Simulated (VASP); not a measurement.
**1T-HfS2 monolayer under biaxial strain**

Aim: strain 1T-HfS2 monolayer in both directions of its plane and follow energy, thickness and gap.

Calculated with VASP 6.6.1; PBE with D3(BJ); plane waves and PAW (Hf, S), in the first sound run; inputs show where later runs differ.

## Step 1: The structure

The cell holds 3 atoms: 1 Hf and 2 S. Its edges and angles: a = 3.640 Å, b = 3.640 Å, c = 22.000 Å, α = 90.0°, β = 90.0°, γ = 120.0°. Vacuum lies along c.

Coordinates:

```xyz
3
Lattice="3.6400 0.0000 0.0000 -1.8200 3.1523 0.0000 0.0000 0.0000 22.0000" Properties=species:S:1:pos:R:3
Hf    0.0000    0.0000   11.0000
S     0.0000    2.1016    9.5000
S     1.8200    1.0508   12.5000
```

## Step 2: Relaxing the monolayer

The sheet's cell relaxes in its plane with the atoms, while the vacuum is kept.

Contents of INCAR:

```
SYSTEM = HfS2
PREC = Normal
ENCUT = 350
EDIFF = 1E-06
NELM = 120
ISMEAR = 0
SIGMA = 0.03
LREAL = .FALSE.
ALGO = Normal
GGA = PE
IVDW = 12
NBANDS = 14
LASPH = .TRUE.
LORBIT = 11
LWAVE = .FALSE.
LCHARG = .FALSE.
KPAR = 4
IBRION = 2
NSW = 50
ISIF = 3
EDIFFG = -0.015
POTIM = 0.4
IDIPOL = 3
LDIPOL = .TRUE.
DIPOL = 0.5 0.5 0.5
LATTICE_CONSTRAINTS = .TRUE. .TRUE. .FALSE.
```

Contents of POSCAR:

```
HfS2
1.0
    3.6400000000      0.0000000000      0.0000000000
   -1.8200000000      3.1523324698      0.0000000000
    0.0000000000      0.0000000000     22.0000000000
Hf S
1 2
Direct
    0.0000000000      0.0000000000      0.5000000000
    0.3333333333      0.6666666667      0.4318181818
    0.6666666667      0.3333333333      0.5681818182
```

Contents of KPOINTS:

```
Automatic mesh
0
Gamma
12 12 1
0 0 0
```

Potentials, in the order of the species: Hf and S (PBE family, release 64).

Command:

```
$ mpirun -np 4 vasp_std
```

The log of the run:

```text
[banner, memory and clock lines left out]
running    4 mpi-ranks, on    1 nodes
 distrk:  each k-point on    1 cores,    4 groups
 distr:  one band on    1 cores,    1 groups

 POSCAR found type information on POSCAR HfS
 POSCAR found :  2 types and       3 ions
 LDA part: xc-table for (Slater+PW92), standard interpolation
 POSCAR, INCAR and KPOINTS ok, starting setup
 FFT: planning ... GRIDC
 FFT: planning ... GRID_SOFT
 FFT: planning ... GRID
 WAVECAR not read
 entering main loop
       N       E                     dE             d eps       ncg     rms          rms(c)
DAV:   1     0.931690765041E+02    0.93169E+02   -0.40215E+03   540   0.583E+02
DAV:   2    -0.110258165802E+02   -0.10419E+03   -0.95956E+02   918   0.134E+02
DAV:   3    -0.245407657930E+02   -0.13515E+02   -0.13361E+02   730   0.580E+01
DAV:   4    -0.248929002117E+02   -0.35213E+00   -0.35066E+00   732   0.115E+01
DAV:   5    -0.249027835469E+02   -0.98833E-02   -0.98774E-02   744   0.190E+00    0.139E+01
DAV:   6    -0.230913313271E+02    0.18115E+01   -0.33335E+00   664   0.942E+00    0.835E+00
DAV:   7    -0.229261677608E+02    0.16516E+00   -0.59794E-01   718   0.449E+00    0.193E+00
DAV:   8    -0.229199596103E+02    0.62082E-02   -0.55667E-02   736   0.134E+00    0.126E+00
DAV:   9    -0.229176942577E+02    0.22654E-02   -0.22548E-03   742   0.343E-01    0.674E-01
DAV:  10    -0.229164445412E+02    0.12497E-02   -0.10320E-03   750   0.209E-01    0.250E-01
DAV:  11    -0.229159724324E+02    0.47211E-03   -0.46339E-04   750   0.120E-01    0.437E-02
DAV:  12    -0.229158966619E+02    0.75771E-04   -0.64052E-05   770   0.453E-02    0.630E-02
DAV:  13    -0.229160837210E+02   -0.18706E-03   -0.21334E-04   658   0.726E-02    0.350E-02
DAV:  14    -0.229161498583E+02   -0.66137E-04   -0.14365E-05   670   0.251E-02    0.271E-02
DAV:  15    -0.229163196525E+02   -0.16979E-03   -0.14382E-05   646   0.185E-02    0.173E-02
DAV:  16    -0.229164239330E+02   -0.10428E-03   -0.56990E-06   700   0.119E-02    0.793E-03
DAV:  17    -0.229164956177E+02   -0.71685E-04   -0.12595E-06   644   0.612E-03    0.110E-02
DAV:  18    -0.229165109504E+02   -0.15333E-04   -0.63544E-07   614   0.399E-03    0.452E-03
DAV:  19    -0.229165218652E+02   -0.10915E-04   -0.32410E-07   576   0.305E-03    0.327E-03
DAV:  20    -0.229165260899E+02   -0.42246E-05   -0.12558E-07   488   0.179E-03    0.644E-04
DAV:  21    -0.229165270661E+02   -0.97623E-06   -0.41902E-08   560   0.806E-04
   1 F= -.23586802E+02 E0= -.23586802E+02  d E =-.235868E+02
 curvature:   0.00 expect dE= 0.000E+00 dE for cont linesearch  0.000E+00
 trial: gam= 0.00000 g(F)=  0.422E-01 g(S)=  0.931E-01 ort = 0.000E+00 (trialstep = 0.100E+01)
 search vector abs. value=  0.135E+00
 bond charge predicted
       N       E                     dE             d eps       ncg     rms          rms(c)
DAV:   1    -0.230886734606E+02   -0.17215E+00   -0.56389E+00   580   0.142E+01    0.374E+00
DAV:   2    -0.229256042368E+02    0.16307E+00   -0.50538E-01   700   0.504E+00    0.142E+00
DAV:   3    -0.229162912646E+02    0.93130E-02   -0.71587E-02   664   0.146E+00    0.861E-01
DAV:   4    -0.229130438328E+02    0.32474E-02   -0.42240E-03   718   0.453E-01    0.339E-01
DAV:   5    -0.229127977820E+02    0.24605E-03   -0.54341E-04   742   0.153E-01    0.186E-01
DAV:   6    -0.229127165551E+02    0.81227E-04   -0.34813E-04   760   0.113E-01    0.419E-02
DAV:   7    -0.229127336177E+02   -0.17063E-04   -0.26270E-05   694   0.356E-02    0.154E-02
DAV:   8    -0.229127517188E+02   -0.18101E-04   -0.53979E-06   700   0.132E-02    0.870E-03
DAV:   9    -0.229127688235E+02   -0.17105E-04   -0.23104E-06   662   0.819E-03    0.599E-03
DAV:  10    -0.229127974034E+02   -0.28580E-04   -0.24236E-06   658   0.741E-03    0.520E-03
DAV:  11    -0.229128357264E+02   -0.38323E-04   -0.48551E-06   664   0.931E-03    0.788E-03
DAV:  12    -0.229128530228E+02   -0.17296E-04   -0.10118E-06   598   0.413E-03    0.212E-03
DAV:  13    -0.229128609175E+02   -0.78947E-05   -0.33719E-07   586   0.257E-03    0.142E-03
DAV:  14    -0.229128648189E+02   -0.39013E-05   -0.60132E-08   554   0.130E-03    0.765E-04
DAV:  15    -0.229128671450E+02   -0.23261E-05   -0.54951E-08   536   0.867E-04    0.358E-04
DAV:  16    -0.229128675620E+02   -0.41704E-06   -0.12748E-08   566   0.420E-04
   2 F= -.23625224E+02 E0= -.23625224E+02  d E =-.384220E-01
[...]
3 F= -.23635151E+02 E0= -.23635151E+02  d E =-.483491E-01
[...]
4 F= -.23638063E+02 E0= -.23638063E+02  d E =-.291186E-02
 trial-energy change:   -0.002912  1 .order   -0.002915   -0.003401   -0.002429
 step:   3.2861(harm=  3.2861)  dis= 0.02530  next Energy=   -23.641101 (dE=-0.595E-02)
 bond charge predicted
       N       E                     dE             d eps       ncg     rms          rms(c)
DAV:   1    -0.229509233040E+02   -0.10265E-01   -0.75523E-01   574   0.473E+00    0.581E-01
DAV:   2    -0.229493787761E+02    0.15445E-02   -0.41089E-02   738   0.132E+00    0.317E-01
DAV:   3    -0.229488215874E+02    0.55719E-03   -0.13210E-03   688   0.265E-01    0.247E-01
DAV:   4    -0.229484558800E+02    0.36571E-03   -0.52015E-04   736   0.133E-01    0.957E-02
DAV:   5    -0.229483806883E+02    0.75192E-04   -0.14995E-04   732   0.724E-02    0.396E-02
DAV:   6    -0.229483700130E+02    0.10675E-04   -0.11836E-05   722   0.226E-02    0.137E-02
DAV:   7    -0.229483673250E+02    0.26880E-05   -0.38994E-06   748   0.116E-02    0.832E-03
DAV:   8    -0.229483688130E+02   -0.14880E-05   -0.67490E-07   506   0.515E-03    0.196E-03
DAV:   9    -0.229483703719E+02   -0.15589E-05   -0.31523E-07   548   0.362E-03    0.169E-03
DAV:  10    -0.229483718912E+02   -0.15193E-05   -0.11313E-07   536   0.202E-03    0.870E-04
DAV:  11    -0.229483749274E+02   -0.30362E-05   -0.49253E-07   558   0.255E-03    0.201E-03
DAV:  12    -0.229483750636E+02   -0.13622E-06   -0.24801E-08   554   0.893E-04
   5 F= -.23641137E+02 E0= -.23641137E+02  d E =-.598574E-02
 curvature:  -1.69 expect dE=-0.267E-04 dE for cont linesearch -0.104E-05
 trial: gam=-0.01922 g(F)=  0.833E-06 g(S)=  0.150E-04 ort = 0.479E-04 (trialstep = 0.141E+01)
 search vector abs. value=  0.154E-04
 reached required accuracy - stopping structural energy minimisation
```

It took 27 s on 4 MPI ranks of AMD EPYC 9R45, shared host; peak memory 0.77 GiB.

Lines that name or quote the potential files are left out of all logs, and their timing lines are given in words.

OUTCAR, selected parts (step 2):

```text
ion  position               nearest neighbor table
   1  0.000  0.000  0.500-   2 2.58   3 2.58   3 2.58   2 2.58   3 2.58   2 2.58
   2  0.333  0.667  0.432-   1 2.58   1 2.58   1 2.58
   3  0.667  0.333  0.568-   1 2.58   1 2.58   1 2.58

  LATTYP: Found a hexagonal cell.
 ALAT       =     3.6400000000
 C/A-ratio  =     6.0439560440

 Subroutine GETGRP returns: Found 12 space group operations
 (whereof 12 operations were pure point group operations)

The static configuration has the point symmetry D_3d.

 Found     19 irreducible k-points:

   k-points           NKPTS =     19   k-points in BZ     NKDIM =     19   number of bands    NBANDS=     14

   dimension x,y,z NGX =    18 NGY =   18 NGZ =  108
   dimension x,y,z NGXF=    36 NGYF=   36 NGZF=  216

   ENCUT  =  350.0 eV  25.72 Ry    5.07 a.u.   5.55  5.55 33.56*2*pi/ulx,y,z

   NELECT =      16.0000    total number of electrons

 k-points in reciprocal lattice and weights: Automatic mesh
   0.00000000  0.00000000  0.00000000       0.007
   0.08333333 -0.00000000  0.00000000       0.042
   0.16666667  0.00000000  0.00000000       0.042
   0.25000000  0.00000000  0.00000000       0.042
   0.33333333  0.00000000  0.00000000       0.042
   0.41666667  0.00000000  0.00000000       0.042
   0.50000000  0.00000000  0.00000000       0.021
   0.08333333  0.08333333  0.00000000       0.042
   0.16666667  0.08333333  0.00000000       0.083
[...]
0.33333333  0.25000000  0.00000000       0.083
   0.33333333  0.33333333  0.00000000       0.014

 Edisp (eV)   -0.69741

 dipolmoment           0.000000      0.000000     -0.000000 electrons x Angstroem

 average (electrostatic) potential at core
       1 -45.0507       2 -94.1049       3 -94.1049

 E-fermi :  -3.5638

 k-point     1 :       0.0000    0.0000    0.0000
  band No.  band energies     occupation
    ...
      4      -6.3263      2.00000
      5      -6.3263      2.00000
      6      -4.6776      2.00000
      7      -3.7096      2.00000
      8      -3.7096      2.00000
      9      -1.6662      0.00000
     10      -1.6662      0.00000
     11      -0.9763      0.00000
     12       1.6351      0.00000
     13       2.0018      0.00000
    ...

 k-point     2 :       0.0833   -0.0000    0.0000
  band No.  band energies     occupation
    ...
      4      -6.5190      2.00000
      5      -6.2843      2.00000
      6      -4.4971      2.00000
      7      -4.2324      2.00000
      8      -3.9154      2.00000
      9      -1.6427      0.00000
     10      -1.4077      0.00000
     11      -0.8167      0.00000
     12       1.5456      0.00000
     13       1.8804      0.00000
    ...

 k-point     3 :       0.1667    0.0000    0.0000
  band No.  band energies     occupation
    ...
      4      -6.8541      2.00000
      5      -6.1825      2.00000
      6      -5.2523      2.00000
      7      -4.3026      2.00000
      8      -4.2582      2.00000
      9      -1.8155      0.00000
     10      -0.8802      0.00000
     11      -0.4441      0.00000
     12       1.1869      0.00000
     13       1.9209      0.00000
    ...

 Edisp (eV)   -0.69276

  Total       0.02414     0.02414    -0.01474     0.00000     0.00000    -0.00000
  in kB       0.15647     0.15647    -0.09554     0.00000     0.00000    -0.00000
  external pressure =        0.07 kB  Pullay stress =        0.00 kB

  energy-cutoff  :      350.00
  volume of cell :      247.19
      direct lattice vectors                 reciprocal lattice vectors
     3.601980597 -0.000000000  0.000000000     0.277625038  0.160286890  0.000000000
    -1.800990298  3.119406701  0.000000000     0.000000000  0.320573781  0.000000000
     0.000000000  0.000000000 22.000000000     0.000000000  0.000000000  0.045454545

 POSITION                                       TOTAL-FORCE (eV/Angst)
 -----------------------------------------------------------------------------------
      0.00000      0.00000     11.00000         0.000000      0.000000      0.000000
     -0.00000      2.07960      9.54518        -0.000000      0.000000     -0.003285
      1.80099      1.03980     12.45482        -0.000000      0.000000      0.003285
 -----------------------------------------------------------------------------------
    total drift:                                0.000000      0.000000     -0.000000

  FREE ENERGIE OF THE ION-ELECTRON SYSTEM (eV)
  ---------------------------------------------------
  free  energy   TOTEN  =       -23.6411369254 eV

  energy  without entropy=      -23.6411369254  energy(sigma->0) =      -23.64113693

 reached required accuracy - stopping structural energy minimisation

 vacuum level on the upper side and lower side of the slab         2.505         2.505

 total charge
# of ion       s       p       d       tot
------------------------------------------
    1        0.494   0.658   1.950   3.101
    2        1.342   2.428   0.000   3.770
    3        1.342   2.428   0.000   3.770
--------------------------------------------------
tot          3.178   5.514   1.950  10.642

[... 3 further parts left out ...]
```

CONTCAR:

```
HfS2
   1.00000000000000
     3.6019805965379517   -0.0000000000000000    0.0000000000000000
    -1.8009902982689758    3.1194067005643431    0.0000000000000000
     0.0000000000000000    0.0000000000000000   22.0000000000000000
  Hf              S
     1     2
Direct
     0.0000000000000000    0.0000000000000000    0.5000000000000000
     0.3333333332999970    0.6666666667000030    0.4338716141144170
     0.6666666667000030    0.3333333332999970    0.5661283858855830
```

The gap is read on the k-mesh alone, so it is an upper bound where the band edges lie off the mesh. The data set Hf keeps the semicore shell frozen, which is cheaper and a little less accurate. The run keeps the 12 symmetry operations of its start, so it cannot find a distortion of lower symmetry.

Relaxation path:

```tsv
step	energy less that of the first step (eV)	largest force (eV/Å)	pressure (GPa)	volume (Å³)
1	0.0000	0.7394	-1.28	252.44
2	-0.0384	0.0935	0.60	240.24
3	-0.0483	0.1792	-0.03	243.91
4	-0.0513	0.1266	-0.02	244.85
5	-0.0543	0.0033	0.01	247.19
```

```tsv
cell as run	before	after	change
a (Å)	3.640	3.602	-1.0 %
b (Å)	3.640	3.602	-1.0 %
```

The atoms that moved most (Å, along periodic axes as changes of fractional coordinates times the final cell, across vacuum about the mean position):

```tsv
atom	dx	dy	dz	length
S2	0.000	0.000	0.045	0.045
S3	0.000	0.000	-0.045	0.045
```

The relaxed structure:

```cif
data_structure
_symmetry_space_group_name_H-M 'P 1'
_symmetry_Int_Tables_number 1
_cell_length_a 3.6020
_cell_length_b 3.6020
_cell_length_c 22.0000
_cell_angle_alpha 90.000
_cell_angle_beta 90.000
_cell_angle_gamma 120.000
_cell_volume 247.19
loop_
_atom_site_label
_atom_site_type_symbol
_atom_site_fract_x
_atom_site_fract_y
_atom_site_fract_z
_atom_site_occupancy
Hf1 Hf 0.00000 0.00000 0.50000 1
S2 S 0.33333 0.66667 0.43387 1
S3 S 0.66667 0.33333 0.56613 1
```

This step gave:

```
electronic cycles              : 70
electrons                      : 16
free energy (TOTEN)            : -23.64 eV
Fermi energy                   : -3.564 eV
metallic                       : no
dipole moment                  : 0, 0, 0 e·Å
gap on the k-mesh              : 1.175 eV
least direct gap on the k-mesh : 2.043 eV
```

The run ended after 5 ionic steps, 0.054 eV below its first step, once forces and stress met EDIFFG = -0.015.

(Part 1 of 7 ends here.)

[Lines on the potential files, build, host, timing and source positions are cut from VASP's logs without a mark.]

[Logs are printed without paths, hosts, clocks, repeated set-up lines and the standing remarks that a program may print on its own settings, such as how far it seeks lower states.]

[Hosts, paths, dates, database ids (printed as entryN), source tags and the programs' standing remarks are cut or masked in the printed files.]

[Runs that stopped without an error message from VASP are left out.]

[In band tables of VASP the shares of atoms and orbitals are scaled to a sum of 1 inside the atoms' spheres.]
